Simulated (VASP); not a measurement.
Data:

```
SnSe2
1.0
    1.90977    -3.30783     0.00000
    1.90977     3.30783     0.00000
    0.00000     0.00000     6.25656
Sn Se
1 2
Cartesian
  0.00000   0.00000   0.00000
  1.90977   1.10261   1.58461
  1.90977  -1.10261   4.67195
```

The numbers are results of PBEsol GGA, VASP's PBE PAW potentials (set 64) (plane waves; VASP), not measurements. Numerical set-up: 480 eV cut-off, 10×10×6 Γ-centred mesh, Gaussian smearing of 0.050 eV, potentials Sn_d Se.

Without a dispersion term in the relaxation, distances and binding between the weakly bound layers, chains or molecules are unreliable, and so is what depends on them.

Each row applies one change to this cell, which was relaxed at other settings and keeps the small stress of the first row; at a fixed cut-off the stress holds a Pulay part, so it need not integrate to ΔE exactly. Stress is in GPa, positive when the cell is compressed.

```json
[
 {"change": "none", "ΔE (meV/atom)": "0.0", "σxx": "-0.07", "σyy": "-0.07", "σzz": "-0.02", "largest shear component, with its sign (GPa)": "0.00", "largest force (eV/Å)": "0.040"},
 {"change": "isotropic strain of +0.5 % with the ions relaxed", "ΔE (meV/atom)": "1.0", "σxx": "-0.82", "σyy": "-0.82", "σzz": "-0.40", "largest shear component, with its sign (GPa)": "0.00", "largest force (eV/Å)": "0.000"},
 {"change": "isotropic strain of +1.0 % with the ions relaxed", "ΔE (meV/atom)": "3.2", "σxx": "-1.44", "σyy": "-1.44", "σzz": "-0.52", "largest shear component, with its sign (GPa)": "0.00", "largest force (eV/Å)": "0.000"},
 {"change": "isotropic strain of -1.0 % with the ions relaxed", "ΔE (meV/atom)": "1.7", "σxx": "1.27", "σyy": "1.27", "σzz": "0.09", "largest shear component, with its sign (GPa)": "0.00", "largest force (eV/Å)": "0.003"},
 {"change": "isotropic strain of +1.5 % with the ions relaxed", "ΔE (meV/atom)": "___", "σxx": "___", "σyy": "___", "σzz": "___", "largest shear component, with its sign (GPa)": "___", "largest force (eV/Å)": "___"},
 {"change": "isotropic strain of +2.0 % with the ions relaxed", "ΔE (meV/atom)": "___", "σxx": "___", "σyy": "___", "σzz": "___", "largest shear component, with its sign (GPa)": "___", "largest force (eV/Å)": "___"},
 {"change": "isotropic strain of -2.0 % with the ions relaxed", "ΔE (meV/atom)": "9.0", "σxx": "2.93", "σyy": "2.93", "σzz": "0.62", "largest shear component, with its sign (GPa)": "0.00", "largest force (eV/Å)": "0.003"},
 {"change": "isotropic strain of +2.5 % with the ions relaxed", "ΔE (meV/atom)": "16.2", "σxx": "-3.03", "σyy": "-3.03", "σzz": "-0.72", "largest shear component, with its sign (GPa)": "0.00", "largest force (eV/Å)": "0.002"},
 {"change": "isotropic strain of -2.5 % with the ions relaxed", "ΔE (meV/atom)": "15.0", "σxx": "3.84", "σyy": "3.84", "σzz": "0.95", "largest shear component, with its sign (GPa)": "0.00", "largest force (eV/Å)": "0.003"},
 {"change": "isotropic strain of +3.0 % with the ions relaxed", "ΔE (meV/atom)": "22.5", "σxx": "-3.49", "σyy": "-3.49", "σzz": "-0.74", "largest shear component, with its sign (GPa)": "0.00", "largest force (eV/Å)": "0.004"},
 {"change": "isotropic strain of -3.0 % with the ions relaxed", "ΔE (meV/atom)": "22.6", "σxx": "4.81", "σyy": "4.81", "σzz": "1.34", "largest shear component, with its sign (GPa)": "0.00", "largest force (eV/Å)": "0.003"}
]
```

Task: Some entries are withheld; supply them.

Result: 
- isotropic strain of +1.5 % with the ions relaxed, ΔE (meV/atom): 6.5
- isotropic strain of +1.5 % with the ions relaxed, σxx: -2.01
- isotropic strain of +1.5 % with the ions relaxed, σyy: -2.01
- isotropic strain of +1.5 % with the ions relaxed, σzz: -0.61
- isotropic strain of +1.5 % with the ions relaxed, largest shear component, with its sign (GPa): 0.00
- isotropic strain of +1.5 % with the ions relaxed, largest force (eV/Å): 0.000
- isotropic strain of +2.0 % with the ions relaxed, ΔE (meV/atom): 10.9
- isotropic strain of +2.0 % with the ions relaxed, σxx: -2.53
- isotropic strain of +2.0 % with the ions relaxed, σyy: -2.53
- isotropic strain of +2.0 % with the ions relaxed, σzz: -0.66
- isotropic strain of +2.0 % with the ions relaxed, largest shear component, with its sign (GPa): 0.00
- isotropic strain of +2.0 % with the ions relaxed, largest force (eV/Å): 0.000

Failed runs are left out, and for metals the shear rows, which the mesh's noise covers.

The compound is SnSe2 in the 1T layered structure.
